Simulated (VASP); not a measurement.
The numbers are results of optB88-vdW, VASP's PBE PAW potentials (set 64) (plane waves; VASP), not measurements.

Input for VASP

### POSCAR
```
In
1
   -1.6341758189     1.6341758189     2.5694673943
    1.6341758189    -1.6341758189     2.5694673943
    1.6341758189     1.6341758189    -2.5694673943
In
1
Direct
  0.0000000000   0.0000000000   0.0000000000
```

**INCAR**
```
SYSTEM = In
PREC = Accurate; ENCUT = 520; LREAL = .FALSE.
LASPH = .TRUE.; ICHARG = 11
EDIFF = 1E-7; NELM = 100; ALGO = Normal
LMAXMIX = 4
ISMEAR = 0; SIGMA = 0.05
GGA = BO; LUSE_VDW = .TRUE.; AGGAC = 0.0
PARAM1 = 0.1833333333; PARAM2 = 0.22
LWAVE = .FALSE.; LCHARG = .FALSE.; LORBIT = 11
```

KPOINTS:
```
k-points along high-symmetry lines
10
Line-mode
Reciprocal
  0.000000   0.000000   0.000000 ! GAMMA
 -0.000000   0.000000   0.500000 ! X

 -0.000000   0.000000   0.500000 ! X
  0.250000   0.250000   0.250000 ! P

  0.250000   0.250000   0.250000 ! P
  0.000000   0.500000  -0.000000 ! N

  0.000000   0.500000  -0.000000 ! N
  0.000000   0.000000   0.000000 ! GAMMA

  0.000000   0.000000   0.000000 ! GAMMA
  0.500000   0.500000  -0.500000 ! M

  0.500000   0.500000  -0.500000 ! M
  0.357770   0.642230  -0.357770 ! S

 -0.357770   0.357770   0.357770 ! S_0
  0.000000   0.000000   0.000000 ! GAMMA

 -0.000000   0.000000   0.500000 ! X
 -0.215539   0.215539   0.500000 ! R

  0.500000   0.500000  -0.215539 ! G
  0.500000   0.500000  -0.500000 ! M
```

POTCAR, in this order: In_d (PBE.64 set). Program: vasp_std. Read from the step before: CHGCAR.

The resulting files:

### OSZICAR
```
       N       E                     dE             d eps       ncg     rms          rms(c)
DAV:   1     0.741053935170E+02    0.74105E+02   -0.65682E+03  1806   0.162E+03
DAV:   2     0.388789014494E+01   -0.70218E+02   -0.69131E+02  1822   0.282E+02
DAV:   3     0.116316535101E+01   -0.27247E+01   -0.27159E+01  2182   0.652E+01
DAV:   4     0.110696840094E+01   -0.56197E-01   -0.56171E-01  2326   0.930E+00
DAV:   5     0.110479503903E+01   -0.21734E-02   -0.21732E-02  2220   0.149E+00
DAV:   6     0.110464229952E+01   -0.15274E-03   -0.15274E-03  2616   0.314E-01
DAV:   7     0.110464079510E+01   -0.15044E-05   -0.15042E-05  2228   0.287E-02
DAV:   8     0.110464071434E+01   -0.80759E-07   -0.81057E-07  1920   0.436E-03
   1 F= 0.11046407E+01 E0= 0.11050830E+01  d E =-.884608E-03
```

**OUTCAR**
```
 val. band max:        5.9519966207   @ k =  -0.1437   0.1437   0.5000

 cond. band min:       5.9787357253   @ k =   0.1667   0.1667   0.3333



 k-point     1 :       0.0000    0.0000    0.0000
  band No.  band energies     occupation
      1      -7.8517      2.00000
      2      -7.7145      2.00000
      3      -7.7145      2.00000
      4      -7.6843      2.00000
      5      -7.5463      2.00000
      6      -2.3658      2.00000
      7      16.8081      0.00000
      8      16.8081      0.00000
      9      16.9306      0.00000
     10      18.6593      0.00000

 k-point     2 :       0.0000    0.0000    0.0556
  band No.  band energies     occupation
      1      -7.8385      2.00000
      2      -7.7209      2.00000
      3      -7.7084      2.00000
      4      -7.6801      2.00000
      5      -7.5521      2.00000
      6      -2.2733      2.00000
      7      16.2254      0.00000
      8      16.4124      0.00000
      9      16.4628      0.00000
     10      18.1268      0.00000

 k-point     3 :       0.0000    0.0000    0.1111
  band No.  band energies     occupation
      1      -7.8002      2.00000
      2      -7.7394      2.00000
      3      -7.6907      2.00000
      4      -7.6696      2.00000
      5      -7.5679      2.00000
      6      -1.9945      2.00000
      7      15.0862      0.00000
      8      15.3658      0.00000
      9      15.6592      0.00000
     10      17.2498      0.00000

 k-point     4 :       0.0000    0.0000    0.1667
  band No.  band energies     occupation
      1      -7.7676      2.00000
      2      -7.7403      2.00000
      3      -7.6636      2.00000
      4      -7.6630      2.00000
      5      -7.5849      2.00000
      6      -1.5273      2.00000
      7      13.8922      0.00000
      8      14.2555      0.00000
      9      14.6785      0.00000
     10      16.4292      0.00000

 k-point     5 :       0.0000    0.0000    0.2222
  band No.  band energies     occupation
...
```

The density is held fixed in this step, so its total energy and stress have no physical meaning. Unless said otherwise, spin-orbit coupling is left out, though it shifts the bands of the heavy elements here.

The crystal is In in the bct structure. It was relaxed first. It is a metal: the "val. band max" and "cond. band min" are only the highest filled and lowest empty levels among the k-points of this path, not the edges of a gap. The points S, S_0, R and G were placed for the cell before relaxation, so they lie slightly off the special points of the relaxed one.
